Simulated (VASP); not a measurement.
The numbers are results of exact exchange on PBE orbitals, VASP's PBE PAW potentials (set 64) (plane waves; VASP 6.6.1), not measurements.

The input files of a VASP run:

POSCAR:
```
Ge
1
    0.0000000000     2.7907660000     2.7907660000
    2.7907660000     0.0000000000     2.7907660000
    2.7907660000     2.7907660000     0.0000000000
Ge
2
Direct
  0.0000000000   0.0000000000   0.0000000000
  0.2500000000   0.2500000000   0.2500000000
```

**INCAR**
```
SYSTEM = Ge
PREC = Normal; ENCUT = 500; LREAL = F
LASPH = T; ISYM = 3
EDIFF = 1E-8; NELM = 1; ALGO = Eigenval
ISMEAR = 0; SIGMA = 0.01
GGA = PE; AGGAC = 0.0; ALDAC = 0.0
LHFCALC = T; AEXX = 1.0; PRECFOCK = Normal
LWAVE = F; LCHARG = F
```

### KPOINTS
```
Regular mesh
0
G
 4 4 4
```

POTCAR, in this order: Ge_d_GW (PBE.64 set). Program: vasp_std. Read from the step before: WAVECAR.

The resulting files:

### OSZICAR
```
       N       E                     dE             d eps       ncg     rms          rms(c)
EIG:   1    -0.162627621604E+02   -0.16263E+02    0.00000E+00     0   0.000E+00
   1 F= -.16262762E+02 E0= -.16262762E+02  d E =-.361227E-71
```

### OUTCAR
```
------------------------ aborting loop because EDIFF is reached ----------------------------------------
  volume of cell :       43.47
      direct lattice vectors                 reciprocal lattice vectors
     0.000000000  2.790766000  2.790766000    -0.179162280  0.179162280  0.179162280
     2.790766000  0.000000000  2.790766000     0.179162280 -0.179162280  0.179162280
     2.790766000  2.790766000  0.000000000     0.179162280  0.179162280 -0.179162280
 POSITION                                       TOTAL-FORCE (eV/Angst)
 -----------------------------------------------------------------------------------
      0.00000      0.00000      0.00000        -0.000000     -0.000000     -0.000000
      1.39538      1.39538      1.39538         0.000000      0.000000      0.000000
 -----------------------------------------------------------------------------------
    total drift:                                0.000000      0.000000     -0.000000
  FREE ENERGIE OF THE ION-ELECTRON SYSTEM (eV)
  ---------------------------------------------------
  free  energy   TOTEN  =       -16.2627621604 eV

  energy  without entropy=      -16.2627621604  energy(sigma->0) =      -16.26276216

  exchange ACFDT corr.  =         0.00000000  see jH, gK, PRB 81, 115126
```
(Selected blocks of OUTCAR.)

The energy is that of exact exchange on fixed PBE orbitals and holds no correlation energy.

The compound is Ge in the diamond structure. This cell is one point of a volume scan, at 0.96 of the reference volume. The k-mesh is coarse (spacing up to 0.49 per Å, 2π included), so the numbers may not be converged in it.
